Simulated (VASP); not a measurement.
```
CELL_PARAMETERS angstrom
      0.00000     2.84158     2.84158
      2.84158     0.00000     2.84158
      2.84158     2.84158     0.00000
ATOMIC_POSITIONS crystal
  Li 0.25000 0.25000 0.25000
  Li 0.75000 0.75000 0.75000
  S  0.00000 0.00000 0.00000
```

Method: r2SCAN meta-GGA, VASP's PBE PAW potentials (set 64) (plane waves; VASP). Numerical set-up: 600 eV cut-off, 6×6×6 Γ-centred mesh, Gaussian smearing of 0.050 eV, potentials Li_sv S.

Stress in GPa, positive for a compressed cell; the cube axes lie along x, y and z, and the ions stay on their sites.

```
strain                        σxx    σyy    σzz
--------------------------  -----  -----  -----
none                         0.01   0.01   0.01
εxx = +0.5 %, εyy = +0.5 %  -0.60  -0.60  -0.22
εxx = -1.5 %, εyy = -1.5 %   1.78   1.78   0.70
```

Fit C11 and C12 to these rows, and predict the stress for εxx = -4.0 %, εzz = -4.0 %.

Least squares on Δσ_i = −C11 ε_i − C12 (ε_j + ε_k) over all components shown gives C11 = 95 GPa and C12 = 23 GPa, and so σxx, σyy, σzz = 4.75, 1.85, 4.75 GPa. The run gave 4.95, 1.96, 4.95 GPa; the difference holds the non-linear terms and numerical noise.

Left out are shears, moved atoms, failed runs and, from the fit, strains over 2.5 %.

The compound is Li2S in the antifluorite structure.
